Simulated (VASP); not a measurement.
Computed with PBE GGA + U (Dudarev), VASP's PBE PAW potentials (set 64) (plane waves; VASP 6.6.1).

A VASP calculation is set up with these files.

File POSCAR:
```
FeO
1
    4.3300000000     2.1650000000     2.1650000000
    2.1650000000     4.3300000000     2.1650000000
    2.1650000000     2.1650000000     4.3300000000
Fe O
2 2
Direct
  0.0000000000   0.0000000000   0.0000000000
  0.5000000000   0.5000000000   0.5000000000
  0.2500000000   0.2500000000   0.2500000000
  0.7500000000   0.7500000000   0.7500000000
```

KPOINTS:
```
Automatic mesh
0
Gamma
8 8 8
0 0 0
```

INCAR:
```
LREAL  =  F   # projection in real space or not
LDAUTYPE  =  2
PREC  =  Accurate
SYSTEM  =  FeO
ALGO  =  Normal   # blocked Davidson
SIGMA  =  0.05   # width (eV)
LDAUL  =  2 -1
ISIF  =  2   # forces and stress, cell fixed
LDAU  =  T
LDAUPRINT  =  1
MAGMOM  =  4.0 -4.0 2*0.0
LCHARG  =  F
ISPIN  =  2
LORBIT  =  10
LWAVE  =  F
LASPH  =  T   # aspherical one-centre terms
LDAUJ  =  0 0
ENCUT  =  520   # plane-wave cut-off (eV)
LMAXMIX  =  2
EDIFF  =  1E-6   # SCF stop (eV)
GGA  =  PE   # PBE
NELM  =  100   # most electronic steps
LDAUU  =  5.0 0
ISMEAR  =  0   # Gaussian
```

POTCAR, in this order: Fe O (PBE.64 set). Program: vasp_std.

Output

File OSZICAR:
```
       N       E                     dE             d eps       ncg     rms          rms(c)
DAV:   1     0.261407969819E+03    0.26141E+03   -0.14099E+04  4704   0.188E+03
DAV:   2     0.155508316742E+02   -0.24586E+03   -0.23888E+03  4686   0.398E+02
DAV:   3    -0.283325204238E+02   -0.43883E+02   -0.42533E+02  7080   0.178E+02
DAV:   4    -0.301845312851E+02   -0.18520E+01   -0.18152E+01  6562   0.385E+01
DAV:   5    -0.302291545108E+02   -0.44623E-01   -0.43133E-01  6590   0.484E+00    0.234E+01
DAV:   6    -0.250383951175E+02    0.51908E+01   -0.78580E+01  8264   0.133E+02    0.304E+01
DAV:   7    -0.250445278260E+02   -0.61327E-02   -0.69801E+00  6444   0.508E+01    0.153E+01
DAV:   8    -0.251637199305E+02   -0.11919E+00   -0.22118E+00  7668   0.187E+01    0.947E+00
DAV:   9    -0.251857532904E+02   -0.22033E-01   -0.24724E-01  6910   0.809E+00    0.107E+00
DAV:  10    -0.251939444991E+02   -0.81912E-02   -0.92437E-02  7568   0.523E+00    0.420E-01
DAV:  11    -0.252011186668E+02   -0.71742E-02   -0.11137E-02  6314   0.126E+00    0.260E-01
DAV:  12    -0.252020688740E+02   -0.95021E-03   -0.19850E-03  7060   0.854E-01    0.197E-01
DAV:  13    -0.252028700061E+02   -0.80113E-03   -0.41681E-03  6594   0.119E+00    0.118E-01
DAV:  14    -0.252030464280E+02   -0.17642E-03   -0.47321E-04  6510   0.464E-01    0.307E-02
DAV:  15    -0.252030669472E+02   -0.20519E-04   -0.12486E-04  6882   0.184E-01    0.150E-02
DAV:  16    -0.252030731115E+02   -0.61643E-05   -0.21500E-05  7294   0.924E-02    0.115E-02
DAV:  17    -0.252030770858E+02   -0.39743E-05   -0.46968E-06  3858   0.518E-02    0.664E-03
DAV:  18    -0.252030788206E+02   -0.17348E-05   -0.11766E-05  6282   0.472E-02    0.320E-03
DAV:  19    -0.252030791322E+02   -0.31157E-06   -0.11012E-06  3126   0.132E-02
   1 F= -.25203079E+02 E0= -.25200640E+02  d E =-.487850E-02  mag=     0.0000
```

File OUTCAR:
```
------------------------ aborting loop because EDIFF is reached ----------------------------------------
  FORCE on cell =-STRESS in cart. coord.  units (eV):
  Direction    XX          YY          ZZ          XY          YZ          ZX
  --------------------------------------------------------------------------------------
  Total        0.1419260      0.1419260      0.1419260      0.4169402      0.4169402      0.4169402
  in kB        5.6019439      5.6019439      5.6019439     16.4569979     16.4569979     16.4569979
  external PRESSURE =       5.6019439 kB  Pullay stress =       0.0000000 kB
  volume of cell :       40.59
      direct lattice vectors                 reciprocal lattice vectors
     4.330000000  2.165000000  2.165000000     0.346420323 -0.115473441 -0.115473441
     2.165000000  4.330000000  2.165000000    -0.115473441  0.346420323 -0.115473441
     2.165000000  2.165000000  4.330000000    -0.115473441 -0.115473441  0.346420323
 POSITION                                       TOTAL-FORCE (eV/Angst)
 -----------------------------------------------------------------------------------
      0.00000      0.00000      0.00000        -0.000000      0.000000      0.000000
      4.33000      4.33000      4.33000         0.000000     -0.000000      0.000000
      2.16500      2.16500      2.16500        -0.000000      0.000000     -0.000000
      6.49500      6.49500      6.49500         0.000000      0.000000     -0.000000
 -----------------------------------------------------------------------------------
    total drift:                                0.000000     -0.000000     -0.000000
  FREE ENERGIE OF THE ION-ELECTRON SYSTEM (eV)
  ---------------------------------------------------
  free  energy   TOTEN  =       -25.2030791322 eV

  energy  without entropy=      -25.1982006338  energy(sigma->0) =      -25.20063988

 total charge

# of ion       s       p       d       tot
------------------------------------------
    1        0.288   0.355   6.115   6.758
    2        0.288   0.355   6.115   6.758
    3        1.554   3.453   0.000   5.008
    4        1.554   3.453   0.000   5.008
--------------------------------------------------
tot          3.684   7.617  12.230  23.531

 magnetization (x)

# of ion       s       p       d       tot
------------------------------------------
    1        0.011   0.011   3.742   3.764
    2       -0.011  -0.011  -3.742  -3.764
    3        0.000   0.000   0.000   0.000
    4        0.000   0.000   0.000   0.000
--------------------------------------------------
tot          0.000   0.000   0.000   0.000
```
(Selected blocks of OUTCAR.)

The compound is FeO in the rock salt, AFM-II order structure. The cell was not relaxed at this level. The k-mesh is coarse (spacing up to 0.30 per Å, 2π included), so the numbers may not be converged in it. The run is one of a series of settings (LDAU = .TRUE., LDAUJ = 0 0, LDAUL = 2 -1, LDAUTYPE = 2, LDAUU = 5.0 0, LMAXMIX = 2 against the base run), some of them coarse on purpose. This run ended without a gap, though FeO is an insulator: with the cubic cell and symmetry kept, it is probably a metastable orbital state, so its energy and stress may not be those of the ground state.
